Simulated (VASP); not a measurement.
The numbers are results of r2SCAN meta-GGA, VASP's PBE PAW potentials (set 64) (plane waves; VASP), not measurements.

Input for VASP

KPOINTS:
```
Automatic mesh
0
Gamma
5 5 5
0 0 0
```

File POSCAR:
```
K2S
1
    0.0000000000     3.6674916675     3.6674916675
    3.6674916675     0.0000000000     3.6674916675
    3.6674916675     3.6674916675     0.0000000000
K S
2 1
Direct
  0.2500000000   0.2500000000   0.2500000000
  0.7500000000   0.7500000000   0.7500000000
  0.0000000000   0.0000000000   0.0000000000
```

### INCAR
```
! general
SYSTEM   =  K2S
PREC     =  Accurate
ENCUT    =  520
LREAL    =  .False.
LASPH    =  .True.

! electronic loop
EDIFF    =  1E-7
NELM     =  100
ALGO     =  Normal
LMIXTAU  =  .True.

! smearing
ISMEAR   =  0
SIGMA    =  0.05

! functional
METAGGA  =  R2SCAN

! ions
ISIF     =  2

! output
LWAVE    =  .False.
LCHARG   =  .False.
```

POTCAR, in this order: K_sv S (PBE.64 set). Program: vasp_std.

What will the output report for the number of irreducible k-points (NKPTS), largest plane-wave count, number of space-group operations, FFT grid (NGX, NGY, NGZ)?

```json
{
  "number of irreducible k-points (NKPTS)": "10",
  "largest_plane_wave_count": "2685",
  "number_of_space_group_operations": "48",
  "FFT grid (NGX, NGY, NGZ)": "40 × 40 × 40"
}
```

The compound is K2S in the antifluorite structure. This cell is one point of a volume scan, at 0.97 of the reference volume.
